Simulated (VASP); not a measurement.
# How precision settings and SCF solver change a VASP run on Zn (Zinc)

Aim: find what the precision settings and SCF solver change for Zn (Zinc), and what they cost. The series runs use LDA. The precision settings tried: PREC = Low; PREC = Medium; PREC = Normal; PREC = Single; PREC = Accurate; LREAL = Auto; ADDGRID = .TRUE.; LASPH = .TRUE.. The SCF solver tried: ALGO = Normal; ALGO = Fast; ALGO = VeryFast; ALGO = All; ALGO = Damped; AMIX = 0.1, BMIX = 0.01; AMIX = 0.8; IMIX = 1, AMIX = 0.2. The atoms of the start are displaced at random from the sites of a P6_3/mmc cell.

Method: LDA; plane waves and PAW (Zn), in VASP 6.6.1.

The database entry behind the starting cell differs from later determinations by our own check (about 0.3 % long), so it need not match the best structure at ambient conditions.

**1. The starting structure**

It takes space group P-1 (No. 2, triclinic). The conventional cell has a = 2.670 Å, b = 2.670 Å, c = 4.966 Å, α = 90.00°, β = 90.00°, γ = 120.00°. Nearest to Zn lie 12 Zn at 2.67 to 2.97 Å.

Structure file:

```
Zn
1.0
     2.67000    0.00000    0.00000
    -1.33500    2.31229    0.00000
     0.00000    0.00000    4.96600
Zn
2
Direct
  0.33208 0.65308 0.24893
  0.65590 0.34680 0.75108
```

**2. Precision settings: PREC = Low**

PREC sets the FFT grids, and LREAL, ADDGRID and LASPH trade speed for accuracy. LDA, the lowest rung, knows the local density alone.

File INCAR:

```
SYSTEM = Zn
PREC = Low
ENCUT = 400
EDIFF = 1E-06
NELM = 100
ISMEAR = -1
SIGMA = 0.05
LREAL = .FALSE.
ALGO = Normal
GGA = CA
NBANDS = 18
LORBIT = 11
LWAVE = .FALSE.
LCHARG = .FALSE.
KPAR = 2
ISIF = 2
```

File POSCAR:

```
Zn
1.0
    2.6700000000      0.0000000000      0.0000000000
   -1.3350000000      2.3122878281      0.0000000000
    0.0000000000      0.0000000000      4.9660000000
Zn
2
Direct
    0.3320840000      0.6530760000      0.2489310000
    0.6559030000      0.3467980000      0.7510750000
```

File KPOINTS:

```
Automatic mesh
0
Gamma
8 8 4
0 0 0
```

The projector-augmented-wave data sets are Zn (PBE family, release 64).

The run is started by

```bash
$ mpirun -np 2 vasp_std
```

The program printed:

```text
[banner, memory and clock lines left out]
running    2 mpi-ranks, on    1 nodes
 distrk:  each k-point on    1 cores,    2 groups
 distr:  one band on    1 cores,    1 groups

 POSCAR found type information on POSCAR Zn
 POSCAR found :  1 types and       2 ions
|                                                                             |
|               ----> ADVICE to this user running VASP <----                  |
|                                                                             |
|     You enforced a specific xc type in the INCAR file but a different       |
|     [... a line on the potential file left out ...]
|     I HOPE YOU KNOW WHAT YOU ARE DOING!                                     |
|                                                                             |

 LDA part: xc-table for (Slater(with rela. corr.)+CA(PZ))
 , standard interpolation
 POSCAR, INCAR and KPOINTS ok, starting setup
 FFT: planning ... GRIDC
 FFT: planning ... GRID_SOFT
 FFT: planning ... GRID
 WAVECAR not read
 entering main loop
       N       E                     dE             d eps       ncg     rms          rms(c)
DAV:   1     0.958932284259E+02    0.95893E+02   -0.10769E+04  4912   0.177E+03
DAV:   2    -0.339072551631E+00   -0.96232E+02   -0.93894E+02  4782   0.268E+02
DAV:   3    -0.400573049209E+01   -0.36667E+01   -0.36550E+01  5340   0.619E+01
DAV:   4    -0.402388698799E+01   -0.18156E-01   -0.18152E-01  5152   0.455E+00
DAV:   5    -0.402391031005E+01   -0.23322E-04   -0.23322E-04  5070   0.141E-01    0.416E+00
DAV:   6    -0.368834457111E+01    0.33557E+00   -0.15246E+00  5106   0.260E+01    0.286E+00
DAV:   7    -0.367108836234E+01    0.17256E-01   -0.55390E-02  6016   0.414E+00    0.149E+00
DAV:   8    -0.366268494151E+01    0.84034E-02   -0.38101E-03  5842   0.796E-01    0.655E-02
DAV:   9    -0.366263202468E+01    0.52917E-04   -0.35170E-04  5600   0.241E-01    0.346E-02
DAV:  10    -0.366263677800E+01   -0.47533E-05   -0.28326E-05  4916   0.464E-02    0.503E-03
DAV:  11    -0.366263640589E+01    0.37212E-06   -0.29199E-06  4416   0.288E-02
   1 F= -.36626364E+01 E0= -.36604339E+01  d E =-.440502E-02
```

Run time: 9.8 s. Hardware: 2 MPI ranks of AMD EPYC 7R43, shared host; peak memory 0.2 GiB; 19 s of CPU time.

The logs omit lines about the potential files and the build; timing stands in the text.

From OUTCAR (step 2):

```text
ion  position               nearest neighbor table
   1  0.332  0.653  0.249-   2 2.87   2 2.89   2 2.93   2 2.94   2 2.95   2 2.97
   2  0.656  0.347  0.751-   1 2.87   1 2.89   1 2.93   1 2.94   1 2.95   1 2.97

  LATTYP: Found a hexagonal cell.
 ALAT       =     2.6700000000
 C/A-ratio  =     1.8599250936

 Subroutine GETGRP returns: Found  2 space group operations
 (whereof  1 operations were pure point group operations)

The static configuration has the point symmetry C_1 .
 The point group associated with its full space group is S_2 .

 Found    132 irreducible k-points:

   k-points           NKPTS =    132   k-points in BZ     NKDIM =    132   number of bands    NBANDS=     18

   dimension x,y,z NGX =    14 NGY =   14 NGZ =   24
   dimension x,y,z NGXF=    16 NGYF=   16 NGZF=   30

   ENCUT  =  400.0 eV  29.40 Ry    5.42 a.u.   4.35  4.35  8.10*2*pi/ulx,y,z

   NELECT =      24.0000    total number of electrons

 k-points in reciprocal lattice and weights: Automatic mesh
   0.00000000  0.00000000  0.00000000       0.004
   0.12500000  0.00000000  0.00000000       0.008
   0.00000000  0.12500000  0.00000000       0.008
  -0.12500000  0.12500000  0.00000000       0.008
   0.25000000  0.00000000  0.00000000       0.008
   0.00000000  0.25000000  0.00000000       0.008
  -0.25000000  0.25000000  0.00000000       0.008
   0.37500000 -0.00000000  0.00000000       0.008
   0.00000000  0.37500000  0.00000000       0.008
[...]
-0.25000000 -0.37500000  0.50000000       0.008
   0.37500000  0.37500000  0.50000000       0.008

 average (electrostatic) potential at core
       1 -36.6535       2 -36.6535

 E-fermi :   2.5564

 k-point     1 :       0.0000    0.0000    0.0000
  band No.  band energies     occupation
    ...
      9      -4.6364      2.00000
     10      -4.4770      2.00000
     11      -4.4350      2.00000
     12      -0.9087      2.00000
     13      -0.4455      2.00000
     14      16.0678      0.00000
     15      19.7318      0.00000
     16      19.8366      0.00000
     17      20.0362      0.00000
     18      21.3692      0.00000

 k-point     2 :       0.1250    0.0000    0.0000
  band No.  band energies     occupation
    ...
      9      -4.7006      2.00000
     10      -4.6456      2.00000
     11      -4.4479      2.00000
     12      -0.2226      2.00000
     13      -0.1911      2.00000
     14      14.9886      0.00000
     15      16.5241      0.00000
     16      17.4136      0.00000
     17      19.2345      0.00000
     18      19.9731      0.00000

 k-point     3 :       0.0000    0.1250    0.0000
  band No.  band energies     occupation
    ...
      9      -4.7110      2.00000
     10      -4.6437      2.00000
     11      -4.4401      2.00000
     12      -0.2253      2.00000
     13      -0.1912      2.00000
     14      14.9916      0.00000
     15      16.5281      0.00000
     16      17.3953      0.00000
     17      19.2671      0.00000
     18      19.9854      0.00000

  Total       -1.7052988     -1.7282998     -1.8697285     -0.0208090      0.0003072     -0.0028366
  in kB      -89.1150806    -90.3170593    -97.7078050     -1.0874334      0.0160559     -0.1482347
  external PRESSURE =     -92.3799816 kB  Pullay stress =       0.0000000 kB

  energy-cutoff  :      400.00
  volume of cell :       30.66
      direct lattice vectors                 reciprocal lattice vectors
     2.670000000  0.000000000  0.000000000     0.374531835  0.216236056  0.000000000
    -1.335000000  2.312287828  0.000000000     0.000000000  0.432472112  0.000000000
     0.000000000  0.000000000  4.966000000     0.000000000  0.000000000  0.201369311

 POSITION                                       TOTAL-FORCE (eV/Angst)
 -----------------------------------------------------------------------------------
      0.01481      1.51010      1.23619        -0.030693      0.023887      0.024071
      1.28829      0.80190      3.72984         0.030693     -0.023887     -0.024071
 -----------------------------------------------------------------------------------
    total drift:                               -0.000239     -0.007757     -0.000139

  FREE ENERGIE OF THE ION-ELECTRON SYSTEM (eV)
  ---------------------------------------------------
  free  energy   TOTEN  =        -3.6626364059 eV

  energy  without entropy=       -3.6582313812  energy(sigma->0) =       -3.66043389

 total charge
# of ion       s       p       d       tot
------------------------------------------
    1        0.611   0.442   9.727  10.780
    2        0.611   0.442   9.727  10.780
--------------------------------------------------
tot          1.223   0.883  19.454  21.560

[... 3 further parts left out ...]
```

The k-mesh is coarse for a metal. The PAW data sets were made with PBE, though LDA sets exist; this is a small mismatch.

This step gave:

```
SCF cycles              : 11
electrons               : 24
bands                   : 18
irreducible k-points    : 132
symmetry operations     : 2
free energy (TOTEN)     : -3.663 eV
energy at zero smearing : -3.660 eV
Fermi energy            : 2.556 eV
pressure                : -9.238 GPa
metallic                : yes
```

The series starts at -1.8302 eV an atom and -9.24 GPa, after 11 cycles in 9.8 s.

**3. Precision settings: PREC = Medium**

Changes to INCAR since step 2:

```diff
@@ -1,3 +1,3 @@
 SYSTEM = Zn
-PREC = Low
+PREC = Medium
 ENCUT = 400
```

POSCAR is that of step 2.

KPOINTS is that of step 2.

The run is started by

```bash
$ mpirun -np 2 vasp_std
```

The program printed:

```text
[banner, memory and clock lines left out]
running    2 mpi-ranks, on    1 nodes
[...]
[... a notice as in an earlier step ...]

 LDA part: xc-table for (Slater(with rela. corr.)+CA(PZ))
 , standard interpolation
 POSCAR, INCAR and KPOINTS ok, starting setup
[...]
entering main loop
       N       E                     dE             d eps       ncg     rms          rms(c)
DAV:   1     0.958968961015E+02    0.95897E+02   -0.10769E+04  4912   0.177E+03
DAV:   2    -0.335543463807E+00   -0.96232E+02   -0.93894E+02  4782   0.268E+02
DAV:   3    -0.400218774176E+01   -0.36666E+01   -0.36550E+01  5340   0.619E+01
DAV:   4    -0.402034377505E+01   -0.18156E-01   -0.18152E-01  5152   0.455E+00
[...]
DAV:   9    -0.365872473925E+01    0.53001E-04   -0.35209E-04  5590   0.242E-01    0.346E-02
DAV:  10    -0.365872950110E+01   -0.47618E-05   -0.28440E-05  4920   0.466E-02    0.502E-03
DAV:  11    -0.365872913020E+01    0.37090E-06   -0.29064E-06  4418   0.287E-02
   1 F= -.36587291E+01 E0= -.36565254E+01  d E =-.440754E-02
```

The job ended after 9.4 s (2 MPI ranks; peak memory 0.2 GiB; 18 s of CPU time).

OUTCAR, selected parts (step 3):

```text
  Total       -1.7067811     -1.6743834     -1.8240492      0.0130776      0.0019773     -0.0021617
  in kB      -89.1925432    -87.4995099    -95.3207067      0.6834051      0.1033291     -0.1129677
  external PRESSURE =     -90.6709200 kB  Pullay stress =       0.0000000 kB

 POSITION                                       TOTAL-FORCE (eV/Angst)
 -----------------------------------------------------------------------------------
      0.01481      1.51010      1.23619        -0.003745      0.017985      0.014314
      1.28829      0.80190      3.72984         0.003745     -0.017985     -0.014314
 -----------------------------------------------------------------------------------
    total drift:                                0.000381     -0.000536      0.000015

  FREE ENERGIE OF THE ION-ELECTRON SYSTEM (eV)
  ---------------------------------------------------
  free  energy   TOTEN  =        -3.6587291302 eV

  energy  without entropy=       -3.6543215901  energy(sigma->0) =       -3.65652536

[... 2 parts as in an earlier step ...]

[... 1 further part left out ...]
[key lines of the parts left out:]
E-fermi :   2.5565
```

Against the first of the series the energy moves by +1.95 meV an atom and the pressure by +0.17 GPa, after 11 cycles in 9.4 s.

**4. Precision settings: PREC = Normal**

Changes to INCAR since step 3:

```diff
@@ -1,3 +1,3 @@
 SYSTEM = Zn
-PREC = Medium
+PREC = Normal
 ENCUT = 400
```

POSCAR is that of step 3.

KPOINTS is that of step 3.

The run is started by

```bash
$ mpirun -np 2 vasp_std
```

The program printed:

```text
[... set-up lines as in an earlier step ...]
 entering main loop
       N       E                     dE             d eps       ncg     rms          rms(c)
DAV:   1     0.958974222792E+02    0.95897E+02   -0.10769E+04  4912   0.177E+03
DAV:   2    -0.335007756406E+00   -0.96232E+02   -0.93894E+02  4782   0.268E+02
DAV:   3    -0.400164747898E+01   -0.36666E+01   -0.36550E+01  5340   0.619E+01
DAV:   4    -0.401980354995E+01   -0.18156E-01   -0.18152E-01  5152   0.455E+00
[...]
DAV:   9    -0.365812748837E+01    0.53029E-04   -0.35183E-04  5592   0.242E-01    0.346E-02
DAV:  10    -0.365813224616E+01   -0.47578E-05   -0.28428E-05  4916   0.465E-02    0.502E-03
DAV:  11    -0.365813187482E+01    0.37134E-06   -0.29130E-06  4408   0.288E-02
   1 F= -.36581319E+01 E0= -.36559285E+01  d E =-.440670E-02
```

It took 17 s on 2 MPI ranks; peak memory 0.2 GiB.

OUTCAR, selected parts (step 4):

```text
  Total       -1.7108680     -1.6696237     -1.8596918      0.0135287      0.0021351     -0.0022619
  in kB      -89.4061152    -87.2507767    -97.1833111      0.7069788      0.1115753     -0.1182012
  external PRESSURE =     -91.2800677 kB  Pullay stress =       0.0000000 kB

 POSITION                                       TOTAL-FORCE (eV/Angst)
 -----------------------------------------------------------------------------------
      0.01481      1.51010      1.23619        -0.028856      0.027259      0.019084
      1.28829      0.80190      3.72984         0.028856     -0.027259     -0.019084
 -----------------------------------------------------------------------------------
    total drift:                               -0.000619     -0.000873      0.000100

  FREE ENERGIE OF THE ION-ELECTRON SYSTEM (eV)
  ---------------------------------------------------
  free  energy   TOTEN  =        -3.6581318748 eV

  energy  without entropy=       -3.6537251698  energy(sigma->0) =       -3.65592852

[... 2 parts as in an earlier step ...]

[... 1 further part left out ...]
[key lines of the parts left out:]
E-fermi :   2.5565
```

Against the first of the series the energy moves by +2.25 meV an atom and the pressure by +0.11 GPa, after 11 cycles in 17 s.

**5. Precision settings: PREC = Single**

Changes to INCAR since step 4:

```diff
@@ -1,3 +1,3 @@
 SYSTEM = Zn
-PREC = Normal
+PREC = Single
 ENCUT = 400
```

POSCAR is that of step 4.

KPOINTS is that of step 4.

The run is started by

```bash
$ mpirun -np 2 vasp_std
```

The program printed:

```text
[... set-up lines as in an earlier step ...]
 entering main loop
       N       E                     dE             d eps       ncg     rms          rms(c)
DAV:   1     0.958938565179E+02    0.95894E+02   -0.10769E+04  4912   0.177E+03
DAV:   2    -0.336886647114E+00   -0.96231E+02   -0.93893E+02  4782   0.268E+02
DAV:   3    -0.400382345139E+01   -0.36669E+01   -0.36552E+01  5340   0.619E+01
DAV:   4    -0.402198273905E+01   -0.18159E-01   -0.18155E-01  5152   0.455E+00
[...]
DAV:   9    -0.366058438232E+01    0.52995E-04   -0.35190E-04  5600   0.241E-01    0.346E-02
DAV:  10    -0.366058913764E+01   -0.47553E-05   -0.28377E-05  4916   0.465E-02    0.503E-03
DAV:  11    -0.366058876560E+01    0.37205E-06   -0.29168E-06  4416   0.288E-02
   1 F= -.36605888E+01 E0= -.36583859E+01  d E =-.440570E-02
```

The job ended after 27 s (2 MPI ranks; peak memory 0.21 GiB; 52 s of CPU time).

OUTCAR, selected parts (step 5):

```text
  Total       -1.6903499     -1.6520228     -1.9234564      0.0323433     -0.0016557      0.0006926
  in kB      -88.3338861    -86.3309933   -100.5155055      1.6901900     -0.0865246      0.0361951
  external PRESSURE =     -91.7267950 kB  Pullay stress =       0.0000000 kB

 POSITION                                       TOTAL-FORCE (eV/Angst)
 -----------------------------------------------------------------------------------
      0.01481      1.51010      1.23619        -0.042335      0.041111      0.021337
      1.28829      0.80190      3.72984         0.042335     -0.041111     -0.021337
 -----------------------------------------------------------------------------------
    total drift:                                0.002981      0.004219      0.000827

  FREE ENERGIE OF THE ION-ELECTRON SYSTEM (eV)
  ---------------------------------------------------
  free  energy   TOTEN  =        -3.6605887656 eV

  energy  without entropy=       -3.6561830629  energy(sigma->0) =       -3.65838591

[... 2 parts as in an earlier step ...]

[... 1 further part left out ...]
[key lines of the parts left out:]
E-fermi :   2.5564
```

Against the first of the series the energy moves by +1.02 meV an atom and the pressure by +0.07 GPa, after 11 cycles in 27 s.

**6. Precision settings: PREC = Accurate**

Changes to INCAR since step 5:

```diff
@@ -1,3 +1,3 @@
 SYSTEM = Zn
-PREC = Single
+PREC = Accurate
 ENCUT = 400
```

POSCAR is that of step 5.

KPOINTS is that of step 5.

The run is started by

```bash
$ mpirun -np 2 vasp_std
```

The program printed:

```text
[... set-up lines as in an earlier step ...]
 entering main loop
       N       E                     dE             d eps       ncg     rms          rms(c)
DAV:   1     0.958967118744E+02    0.95897E+02   -0.10769E+04  4912   0.177E+03
DAV:   2    -0.334069911224E+00   -0.96231E+02   -0.93893E+02  4782   0.268E+02
DAV:   3    -0.400099190780E+01   -0.36669E+01   -0.36552E+01  5340   0.619E+01
DAV:   4    -0.401915095064E+01   -0.18159E-01   -0.18155E-01  5152   0.455E+00
[...]
DAV:   9    -0.365746243220E+01    0.53035E-04   -0.35199E-04  5584   0.242E-01    0.346E-02
DAV:  10    -0.365746719290E+01   -0.47607E-05   -0.28459E-05  4916   0.465E-02    0.502E-03
DAV:  11    -0.365746682180E+01    0.37110E-06   -0.29122E-06  4416   0.288E-02
   1 F= -.36574668E+01 E0= -.36552634E+01  d E =-.440684E-02
```

Elapsed: 16 s, on 2 MPI ranks; peak memory 0.22 GiB; 30 s of CPU time.

From OUTCAR (step 6):

```text
  Total       -1.7090482     -1.6664687     -1.8514115      0.0153177      0.0019270     -0.0022709
  in kB      -89.3110147    -87.0859069    -96.7506004      0.8004673      0.1006993     -0.1186735
  external PRESSURE =     -91.0491740 kB  Pullay stress =       0.0000000 kB

 POSITION                                       TOTAL-FORCE (eV/Angst)
 -----------------------------------------------------------------------------------
      0.01481      1.51010      1.23619        -0.029665      0.026047      0.017043
      1.28829      0.80190      3.72984         0.029665     -0.026047     -0.017043
 -----------------------------------------------------------------------------------
    total drift:                                0.000011     -0.000090     -0.000006

  FREE ENERGIE OF THE ION-ELECTRON SYSTEM (eV)
  ---------------------------------------------------
  free  energy   TOTEN  =        -3.6574668218 eV

  energy  without entropy=       -3.6530599852  energy(sigma->0) =       -3.65526340

[... 2 parts as in an earlier step ...]

[... 1 further part left out ...]
[key lines of the parts left out:]
E-fermi :   2.5565
```

Against the first of the series the energy moves by +2.59 meV an atom and the pressure by +0.13 GPa, after 11 cycles in 16 s.

(Part 1 of 3 ends here.)

[Lines on the potential files, build, host, timing and source positions are cut from VASP's logs without a mark.]

[Logs are printed without paths, hosts, clocks, repeated set-up lines and the standing remarks that a program may print on its own settings, such as how far it seeks lower states.]

[Hosts, paths, dates, database ids (printed as entryN), source tags and the programs' standing remarks are cut or masked in the printed files.]

[A measured line is paired with the nearest computed mode of its activity, which favours agreement.]

[In band tables of VASP the shares of atoms and orbitals are scaled to a sum of 1 inside the atoms' spheres.]
